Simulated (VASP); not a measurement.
Data:

```yaml
crystal:
  lattice:
    - [3.77750, 0.00000, 0.00000]
    - [0.00000, 3.77750, 0.00000]
    - [0.00000, 0.00000, 3.77750]
  atoms:
    - { symbol: Cu, position: [0.00000, 0.50000, 0.50000] }
    - { symbol: Cu, position: [0.50000, 0.00000, 0.50000] }
    - { symbol: Cu, position: [0.50000, 0.50000, 0.00000] }
    - { symbol: Au, position: [0.00000, 0.00000, 0.00000] }
```

Calculation: PBE GGA, VASP's PBE PAW potentials (set 64) (plane waves; VASP 6.6.1). Run with 480 eV cut-off, 8×8×8 Γ-centred mesh, first-order Methfessel-Paxton smearing of 0.10 eV, potentials Cu Au.

Each row applies one change to this cell, which was relaxed at other settings and keeps the small stress of the first row; at a fixed cut-off the stress holds a Pulay part, so it need not integrate to ΔE exactly. Stress is in GPa, positive when the cell is compressed.

```json
[
 {"change": "none", "ΔE (meV/atom)": "0.0", "σxx": "0.78", "σyy": "0.78", "σzz": "0.78", "largest shear component, with its sign (GPa)": "0.00"},
 {"change": "biaxial strain of -0.5 % in the yz plane", "ΔE (meV/atom)": "1.5", "σxx": "2.01", "σyy": "2.28", "σzz": "2.28", "largest shear component, with its sign (GPa)": "0.00"},
 {"change": "isotropic strain of -2.0 %", "ΔE (meV/atom)": "29.0", "σxx": "10.91", "σyy": "10.91", "σzz": "10.91", "largest shear component, with its sign (GPa)": "0.00"},
 {"change": "biaxial strain of -3.0 % in the yz plane", "ΔE (meV/atom)": "30.0", "σxx": "9.83", "σyy": "11.50", "σzz": "11.50", "largest shear component, with its sign (GPa)": "0.00"},
 {"change": "biaxial strain of +1.0 % in the xy plane", "ΔE (meV/atom)": "0.8", "σxx": "-2.22", "σyy": "-2.22", "σzz": "-1.66", "largest shear component, with its sign (GPa)": "0.00"},
 {"change": "uniaxial strain of -1.0 % along y", "ΔE (meV/atom)": "1.6", "σxx": "2.02", "σyy": "2.60", "σzz": "2.02", "largest shear component, with its sign (GPa)": "0.00"}
]
```

Failed runs are left out, and for metals the shear rows, which the mesh's noise covers.

The compound is Cu3Au in the L1_2 structure.
